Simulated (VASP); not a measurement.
# SbP: single point with PBE

SbP, a slab with vacuum:

```
P Sb
1.0
     4.12630    0.00000    0.00000
    -1.83239    3.42836    0.00000
     0.00000    0.00000   18.48323
P Sb
2 2
Direct
  0.84788 0.26328 0.14791
  0.57695 0.61278 0.29318
  0.36595 0.62282 0.04335
  0.11798 0.92696 0.22261
```

The cell was built by a generator and needn't be a form met in nature.

```
Program                : VASP 6.6.1
Task                   : single point
Functional             : PBE
Potentials or basis    : VASP PAW PBE potentials, release 64 (P, Sb)
Cutoff                 : 520 eV
k mesh                 : 4 × 4 × 1
Occupations            : fermi-dirac, width 0.05 eV
Spin                   : no spin polarisation
Dipole correction      : no
Further INCAR settings : ALGO = Fast; EDIFF = 1e-06; NBANDS = 18
```

```
Largest force          : 3.183 eV/Å
Band gap on the k mesh : none (metal or under the smearing width)
```

Forces on the atoms (eV/Å):
```
P   -0.461  0.237 -3.141
P   -2.015 -0.789  1.294
Sb   0.226 -0.080  1.313
Sb   2.249  0.632  0.533
```

Levels at points of the mesh, in eV from the Fermi level:
```tsv
k point	band 7	band 8	band 9	band 10	band 11	band 12	band 13	band 14
(0.00, 0.00, 0.00)	-1.88	-1.33	-0.19	0.03	0.55	1.69	1.93	1.98
(0.50, 0.00, 0.00)	-3.45	-1.51	-1.08	-0.40	0.54	1.70	2.68	3.36
(0.00, 0.50, 0.00)	-3.17	-1.68	-1.46	-1.00	-0.32	1.49	2.23	3.23
(0.50, 0.50, 0.00)	-2.52	-2.22	-1.64	-1.03	0.12	0.50	1.79	3.43
```

Wall time 77 s on 1 thread of Intel(R) Xeon(R) Platinum 8375C CPU @ 2.90GHz (Ice Lake), on a shared host, peak memory 0.33 GiB.

Caveat: the k mesh is coarse (spacing up to 0.46 Å⁻¹), so the values aren't converged. The run has no spin-orbit coupling, so splittings on Sb are missing.
